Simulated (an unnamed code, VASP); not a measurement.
# Ti2CS2 (Ti2CS2 MXene monolayer): VASP beside the unnamed code

Wanted: the spread between two codes on one cell, functional and k mesh. Of the first pair: The structure shown is the start of the unnamed-code relaxation below; VASP solves that cell, so the two are compared at the walk's first step.

Calculated with the unnamed code; plane waves, with VASP 6.6.1 beside it; LDA.

## Step 1: The structure

The cell holds 5 atoms: 2 S, 2 Ti and 1 C. Its edges and angles: a = 3.100 Å, b = 3.100 Å, c = 42.808 Å, α = 90.0°, β = 90.0°, γ = 120.0°. Vacuum lies along c.

## Step 2: unnamed code: relaxation, LDA

The unnamed code runs on its default PAW (the set named soft_2) files.

The two programs are compared at the cell with which this relaxation starts, whose forces are those of its first step.

Contents of input.yaml:

```yaml
crystal:
  lattice:
    - [3.10024, 0.0, 0.0]
    - [-1.55012, 2.6848865978, 0.0]
    - [0.0, 0.0, 42.8084920186]
  atoms:
    - { symbol: S, position: [0.3333333333, 0.6666666667, 0.4309892531] }
    - { symbol: Ti, position: [0.6666666667, 0.3333333333, 0.4714245457], spin: 1.0 }
    - { symbol: C, position: [0.0, 0.0, 0.5] }
    - { symbol: Ti, position: [0.3333333333, 0.6666666667, 0.5285754543], spin: 1.0 }
    - { symbol: S, position: [0.6666666667, 0.3333333333, 0.5690107469] }
  periodic: [true, true, false]
magnetization:
  spin_polarized: true
kpoints:
  mp_grid: { grid: [12, 12, 1] }
hamiltonian:
  xc: lda
scf:
  occupations: { method: fermi_dirac, width: 0.05 }
  convergence: { dr2_threshold: 1.0e-09 }
relax:
  f_tol: 0.004
  max_steps: 90
  cell: {}
output:
  write_potential: true
  write_density: true
  volumetric_format: npy
```

Started as:

```bash
$ dft run input.yaml --threads 4 --pin off --max-ram 6144MiB --backend cpu --events-out ev --progress --plain --runs-dir out
```

Numbers of over 12 decimals in the logs are rounded to 6 here.

The log of the run:

```text
Warning: relax.cell: scf.convergence.dr2_threshold = 1e-9 eV is looser than the 1.97565894756e-10 eV advised for a relaxation that steers and ends on the stress (1e-10 eV for each atom of the cell: 5, times the square of relax.cell.stress_2d_tol = 0.05 N/m over 15.9 Å (the atoms' height at the walk's start and 5 Å past either face), 3.143e-2 GPa, over a crystal's default 0.05). What an SCF threshold leaves in a stress goes as its square root, and in the free energy as the threshold itself, and one threshold admits the most on a small cell: [figures from the program's tests cut] Set scf.convergence.dr2_threshold to 1.97565894756e-10 eV or tighter. [rest of the remark cut]
Engine: dft, x86_64-unknown-linux-gnu
Pseudopotentials: kind: paw
Pseudopotential: S, paw, valence charge 6, recommended cutoff 420 eV (normal), S.paw
Pseudopotential: Ti, paw, valence charge 12, recommended cutoff 420 eV (normal), Ti.paw
Pseudopotential: C, paw, valence charge 4, recommended cutoff 420 eV (normal), C.paw
Functional definition: SPW92
  exchange = slater_x
  correlation = pw_c
Crystal: 5 atoms, lattice volume = 356.329 Å³
Basis set: ecut = 420 eV, 6911 PW (Γ)
Bands: 26, of which v1, the nominal top of the filled ones, is band 20 counted from 1 (19 counted from 0)
Symmetry: 12 space group operations
Space group: P-3m1 (ITA 164), of the structure as read, at distance tolerance 7.1e-5 Å
Magnetic group: BNS 164.85 (UNI 1315), of the structure as read, at distance tolerance 7.1e-5 Å
k-points: 19 of 144
Non-local potential: S, projectors of the file, l = 0: 2, l = 1: 2, l = 2: 2
Non-local potential: Ti, projectors of the file, l = 0: 3, l = 1: 2, l = 2: 3, l = 3: 1
Non-local potential: C, projectors of the file, l = 0: 2, l = 1: 2, l = 2: 1
PAW form: soft (Blöchl's): semilocal exchange-correlation on the pseudo side does not see the compensation charge
PAW frozen core: S, regenerated for the run's functional, and the local potential with it (the file was generated under x = pbe(κ = 0.804, μ = 0.219515), c = pbe(β = 0.066725))
PAW frozen core: Ti, regenerated for the run's functional, and the local potential with it (the file was generated under x = pbe(κ = 0.804, μ = 0.219515), c = pbe(β = 0.066725))
PAW frozen core: C, regenerated for the run's functional, and the local potential with it (the file was generated under x = pbe(κ = 0.804, μ = 0.219515), c = pbe(β = 0.066725))
PAW one-centre angular grid: S, 110 points (default); XC on 64 Gauss nodes
PAW one-centre angular grid: Ti, 590 points (default); XC on 64 Gauss nodes
PAW one-centre angular grid: C, 110 points (default); XC on 64 Gauss nodes
Initial density: superposition of atomic densities (neutral atoms: chi_scale 0, normalization atom)
Starting moments: Σ|m| = 2 μB on 2 of 5 sites
Initial wavefunctions: pseudopotential atomic-orbital guess
Functional: x = slater, c = lda
SCF iter   1: F=—  HF=-6891.943869 eV  |F-HF|=—  |Δ(HF+E_count)|=         —  Δρ=3.12e-2 (↑3.12e-2 ↓2.29e-2)  dr2=2.08e1  dr2_m=4.36e-1  M=0.767 μB ∫|m|=0.893 μB  β_m=0.30  ethr=3.10e-3  ⟨swp⟩=11.1  Hψ=7021  notcnv=0
Mixer restart at iter 1: flushing history
preconditioner: auto → LDOS  [metal: Δε(μ)=0.017 eV  Ē_g=7.898 eV  σ=0.050 eV  W_gap=0.08  n_scr=24 (ndim 8)  ℏωp=9.6 eV  f_vac=0.768  D(μ)=3.13/eV (n_scr^D=16)]
spin=Collinear: LDOS preconditioning applied to the charge; magnetization (m = ρ↑ − ρ↓) channel mixes plain (no charge-response kernel on spin).
SCF iter   2: F=—  HF=-6888.622407 eV  |F-HF|=—  |Δ(HF+E_count)|=    3.32e0  Δρ=1.82e-2 (↑1.82e-2 ↓1.18e-2)  dr2=5.18e0  dr2_m=2.67e-1  M=0.571 μB ∫|m|=0.732 μB  β_m=0.46  ethr=3.10e-3  ⟨swp⟩=4.3  Hψ=2627  notcnv=0  defer=30
SCF iter   3: F=—  HF=-6887.713416 eV  |F-HF|=—  |Δ(HF+E_count)|=   9.09e-1  Δρ=5.83e-3 (↑5.08e-3 ↓5.83e-3)  dr2=6.31e-2  dr2_m=6.79e-2  M=0.277 μB ∫|m|=0.448 μB  β_m=0.65  ethr=3.10e-3  ⟨swp⟩=3.7  Hψ=2474  notcnv=0  defer=31
SCF iter   4: F=—  HF=-6887.910141 eV  |F-HF|=—  |Δ(HF+E_count)|=         —  Δρ=4.95e-3 (↑4.95e-3 ↓1.73e-3)  dr2=9.99e-2  dr2_m=2.87e-2  M=0.015 μB ∫|m|=0.107 μB  β_m=0.65  ethr=1.58e-4  ⟨swp⟩=4.1  Hψ=2883  notcnv=0  defer=31
SCF iter   5: F=—  HF=-6887.885682 eV  |F-HF|=—  |Δ(HF+E_count)|=   2.45e-2  Δρ=6.95e-4 (↑6.35e-4 ↓6.95e-4)  dr2=1.39e-3  dr2_m=1.12e-3  M=-0.005 μB ∫|m|=0.044 μB  β_m=0.70  ethr=1.58e-4  ⟨swp⟩=3.7  Hψ=2326  notcnv=0  defer=31
[...]
spin=Collinear: Resta preconditioning applied to the charge; magnetization (m = ρ↑ − ρ↓) channel mixes plain (no charge-response kernel on spin).
SCF iter   2: F=—  HF=-6888.288171 eV  |F-HF|=—  |Δ(HF+E_count)|=   5.08e-4  Δρ=1.05e-5 (↑1.05e-5 ↓1.05e-5)  dr2=4.44e-7  dr2_m=1.39e-12  M=0.000 μB ∫|m|=0.000 μB  β_m=0.42  ethr=3.10e-9  ⟨swp⟩=3.8  Hψ=2299  notcnv=0
SCF iter   3: F=—  HF=-6888.288204 eV  |F-HF|=—  |Δ(HF+E_count)|=   3.32e-5  Δρ=8.27e-6 (↑8.27e-6 ↓8.26e-6)  dr2=7.90e-8  dr2_m=1.02e-12  M=0.000 μB ∫|m|=0.000 μB  β_m=0.69  ethr=1.11e-9  ⟨swp⟩=2.7  Hψ=1662  notcnv=0
SCF iter   4: F=—  HF=-6888.288346 eV  |F-HF|=—  |Δ(HF+E_count)|=   1.42e-4  Δρ=1.83e-6 (↑1.83e-6 ↓1.83e-6)  dr2=8.18e-8  dr2_m=1.19e-13  M=0.000 μB ∫|m|=0.000 μB  β_m=0.57  ethr=1.98e-10  ⟨swp⟩=3.8  Hψ=2302  notcnv=0
SCF iter   5: F=—  HF=-6888.288350 eV  |F-HF|=—  |Δ(HF+E_count)|=   3.88e-6  Δρ=9.56e-7 (↑9.56e-7 ↓9.55e-7)  dr2=1.61e-8  dr2_m=8.97e-14  M=0.000 μB ∫|m|=0.000 μB  β_m=0.66  ethr=1.98e-10  ⟨swp⟩=2.7  Hψ=1572  notcnv=0
SCF iter   6: F=—  HF=-6888.288355 eV  |F-HF|=—  |Δ(HF+E_count)|=   4.51e-6  Δρ=3.71e-7 (↑3.71e-7 ↓3.69e-7)  dr2=3.86e-9  dr2_m=1.61e-14  M=0.000 μB ∫|m|=0.000 μB  β_m=0.67  ethr=4.02e-11  ⟨swp⟩=2.9  Hψ=1602  notcnv=0
SCF iter   7: F=—  HF=-6888.288355 eV  |F-HF|=—  |Δ(HF+E_count)|=   4.91e-7  Δρ=9.14e-8 (↑9.12e-8 ↓9.14e-8)  dr2=7.94e-11  dr2_m=1.37e-14  M=0.000 μB ∫|m|=0.000 μB  β_m=0.84  ethr=9.64e-12  ⟨swp⟩=2.9  Hψ=1723  notcnv=0
SCF iter   8: F=-6888.288355 eV  HF=-6888.288355 eV  |F-HF|=8.64e-11  |Δ(HF+E_count)|=  1.75e-10  Δρ=5.74e-8 (↑5.74e-8 ↓5.61e-8)  dr2=1.14e-10  dr2_m=8.80e-15  M=0.000 μB ∫|m|=0.000 μB  ethr=1.00e-12  ⟨swp⟩=10.6  Hψ=7801  notcnv=0
the starting moments were not kept: the SCF closed with an absolute magnetisation of 5.3e-8 μB, where they sum to 2 μB in size (2 sites). That is at most 0.1 of that sum. Measured as dr2_m measures the in/out step, that magnetisation stands 4.0e-16 eV from none, at or under the dr2_threshold of 1.0e-9 eV: it is no larger than a step whose dr2_m would equal this threshold.
SCF 6 converged in 8 iterations: F = -6888.288355 eV  dr2 = 1.14e-10
relax step   6: F+E_penalty+E_count = -6888.28835529 eV  Δ(F+E_penalty+E_count) = -8.863e-4 eV  max|allowed force component| = 3.694e-3 eV/Å  Δτ_max = 0.0000 Å  P = +0.026 N/m  Ω = 361.948 Å³  fix = [c, alpha, beta]  reactions: c +0.000 N/m  stress off target by 2.62e-2 N/m on what of the cell is left free  SCF on the basis re-selected at this cell (its energy is not comparable with the rows above)  (8 SCF iters)
basis re-selected at this cell: Δ(F+E_penalty+E_count) = -8.863e-4 eV, ΔP = +0.018 N/m vs the last step (what re-selecting the basis moved, of the pressure what is left beyond the Pulay correction that the steps carried, after the strain that the cell walked since its last selection, with what the two solves' SCF thresholds leave and, on support functions, any second-order correction that the steps lacked; it is no m [...]
WARN: The output density's exchange-correlation potential varies sharply where the density is thin. Do not read a vacuum level from v_tot or v_xc, or from such a field of the output density. On a cell that repeats whose density bears no net charge and no dipole along the vacuum's axis use v_es (v_loc + v_h of the components); under efield.dipole_correction with no amplitude use v_es + v_field, which holds any externa [...]
SCF converged after 8 iterations
Magnetization: 0.0000 μB (20.0000 up, 20.0000 down)
Absolute magnetization: 0.0000 μB (∫|ρ↑−ρ↓|, with the PAW one-centre terms)
Spin contamination: 0.0000 ħ² per cell (⟨S²⟩ above its minimum at these occupations)
Per-site moments (μB) at R_I (Å): [(-2.5330840804549486e-9, 0.977431), (8.457104392949605e-9, 0.892433), (-1.2085395700145469e-8, 0.892433), (8.457104436453778e-9, 0.892433), (-2.533084083227181e-9, 0.977431)]
Free energy (F): -6888.288355 eV
Harris-Foulkes:  -6888.288355 eV  (|F-HF|=8.64e-11)
Internal energy: -6888.281426 eV  (E = F + TS)
E sigma→0 (E₀):  -6888.284891 eV
Entropy (-TS):   -0.006929 eV (-1.386 meV/atom)
Fermi energy:    -6.300996 eV
--- Per-component energies (eV) ---
  E_band       = -981.337865
  E_kinetic    = 853.527522
  E_local      = -149280.282200  (includes V_loc(G=0)·N_el)
  E_nonlocal   = 106.479222
  E_hartree    = 74090.614654
  E_xc         = -437.840599
  E_vxc        = -483.646587  (∫ρ·V_xc dr)
  E_paw        = -3225.215271  (= ΣΔE_a)
  E_vpaw       = -358.647492  (= ΣTr[D̂ρ^β])
  E_aug_tail   = 0.000224  (compensation charges beyond the density's cutoff)
  E_ewald      = 71003.413895
  E_core_change = 1.021128  (= ΣΔE_core)
  E_smearing   = -0.006929  (= −TS)
  E_closure    = -0.000000  (closes the sum)
  Σ components = -6888.288355   (vs F -6888.288355, Δ=0.00e0)
--- Forces (eV/Å), atoms counted from 1 ---
  atom   1  S     -0.00000000     0.00000000     0.00369408
  atom   2  Ti     0.00000000     0.00000000    -0.00158515
  atom   3  C      0.00000000     0.00000000     0.00000000
  atom   4  Ti     0.00000000    -0.00000000     0.00158515
  atom   5  S      0.00000000    -0.00000000    -0.00369408
  max |Σ_I F_I| component: 1.85e-17 eV/Å
--- 2D stress c σ (N/m, compression-positive) ---
        0.026212      -0.000000      -0.000000
       -0.000000       0.026212      -0.000000
       -0.000000      -0.000000       0.000000
  P = ½ c Tr σ = 0.0262 N/m
--- Band table (eV; the first three rows and the last of 38) ---
  k-point 0 ↑: bands = [... 16 lower, -6.9832, -6.9832, -5.4299, -5.4299, -5.3000, -4.9464, -4.9464, -4.1358, ... 2 higher]
  k-point 1 ↑: bands = [... 16 lower, -6.9968, -6.7803, -6.1450, -5.8785, -5.4131, -4.6810, -4.6537, -4.0833, ... 2 higher]
  k-point 2 ↑: bands = [... 16 lower, -7.4526, -7.0975, -6.8193, -6.3552, -5.7440, -4.5769, -4.4738, -3.8840, ... 2 higher]
  k-point 18 ↓: bands = [... 16 lower, -9.1801, -8.5737, -8.4233, -8.4233, -4.3246, -4.0473, -4.0473, -3.2811, ... 2 higher]
  the weakly bound empty levels are not read free of the cell's end (no_gap_told)
--- Relaxed structure (5 steps of the walk, 5 accepted, 1 SCFs on fresh bases) ---
  F+E_penalty+E_count = -6888.28835529 eV   max|allowed force component| = 3.694e-3 eV/Å   (the final SCF, on the basis selected at the relaxed cell)
  cell:  # Å, volume = 361.9479 Å³
    - [3.124588, 0.0, 0]
    - [-1.562294, 2.705972, 0]
    - [0, 0, 42.8084920186]
  atoms:
    - { symbol: S, position: [0.333333, 0.666667, 0.436214] }
    - { symbol: Ti, position: [0.666667, 0.333333, 0.472102] }
    - { symbol: C, position: [0, 0, 0.500000] }
    - { symbol: Ti, position: [0.333333, 0.666667, 0.527898] }
    - { symbol: S, position: [0.666667, 0.333333, 0.563786] }
```

It took 33 s on 4 threads of Intel Xeon Platinum 8488C (Sapphire Rapids), shared host; peak memory 0.96 GiB.

(Part 1 of 2 ends here.)

[Lines on the potential files, build, host, timing and source positions are cut from VASP's logs without a mark.]

[Logs are printed without paths, hosts, clocks, repeated set-up lines and the standing remarks that a program may print on its own settings, such as how far it seeks lower states.]

[Hosts, paths, dates, database ids (printed as entryN), source tags and the programs' standing remarks are cut or masked in the printed files.]

[VASP runs that did not converge can be left out without a line of their own.]
